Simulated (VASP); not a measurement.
Consider the following.

```
PbI2
1.0
    2.32913     1.34473     7.92446
   -2.32913     1.34473     7.92446
    0.00000    -2.68945     7.92446
Pb I
1 2
Direct
  0.00000   0.00000   0.00000
  0.75135   0.75135   0.75135
  0.24865   0.24865   0.24865
```

Level of theory: PBE GGA, VASP's PBE PAW potentials (set 64) (plane waves; VASP 6.6.1). Settings: PREC = Normal, EDIFF = 1E-5, 400 eV cut-off, 7×7×7 Γ-centred mesh, Gaussian smearing of 0.050 eV, potentials Pb I.

Task: The ions are relaxed. What does this cell relax into?

Result: 
```
PbI2
1.0
    2.32913     1.34473     7.92446
   -2.32913     1.34473     7.92446
    0.00000    -2.68945     7.92446
Pb I
1 2
Direct
  0.00000   0.00000   0.00000
  0.74500   0.74500   0.74500
  0.25500   0.25500   0.25500
```
Space group R-3m (166), at a tolerance of 0.03 Å.

Task: How much energy does the relaxation gain?

Result: The energy (σ→0) changes by -24.8 meV/atom, in 5 ionic steps.

The structure comes from a computed database's PbI2 entry (R-3m); how it stands against other phases isn't given here. This run relaxes the ions in a fixed cell. Symmetry was kept, so distortions that lower it aren't found.
